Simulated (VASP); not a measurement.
Data:

```yaml
crystal:
  lattice:
    - [0.00000, 2.48888, 2.48888]
    - [2.48888, 0.00000, 2.48888]
    - [2.48888, 2.48888, 0.00000]
  atoms:
    - { symbol: Eu, position: [0.00000, 0.00000, 0.00000] }
    - { symbol: O, position: [0.50000, 0.50000, 0.50000] }
```

Calculation: PBE GGA, VASP's PBE PAW potentials (set 64) (plane waves; VASP). Run with 600 eV cut-off, 8×8×8 Γ-centred mesh, Gaussian smearing of 0.050 eV, potentials Eu_2 O.

The 4f electrons are frozen in the core of the lanthanide potential, so 4f levels, which can set the real gap, and their magnetism are missing.

Each relaxation starts from this cell; other phases were not tried.

### Question
The cell is relaxed at 10 GPa. What happens?

### Answer
The volume per atom goes from 15.42 to 14.29 Å³ (-7.3 %), and the cell becomes a = 4.8537 Å, b = 4.8537 Å, c = 4.8537 Å, α = 90.00°, β = 90.00°, γ = 90.00°, space group Fm-3m. The gap on the mesh goes from 2.72 to 2.47 eV.

### Question
The cell is relaxed at 30 GPa. What happens?

### Answer
The volume per atom goes from 15.42 to 12.89 Å³ (-16.4 %), and the cell becomes a = 4.6896 Å, b = 4.6896 Å, c = 4.6896 Å, α = 90.00°, β = 90.00°, γ = 90.00°, space group Fm-3m. The gap on the mesh goes from 2.72 to 1.83 eV.

Failed runs are left out, and for metals the shear rows, which the mesh's noise covers.

The compound is EuO in the rock salt structure.
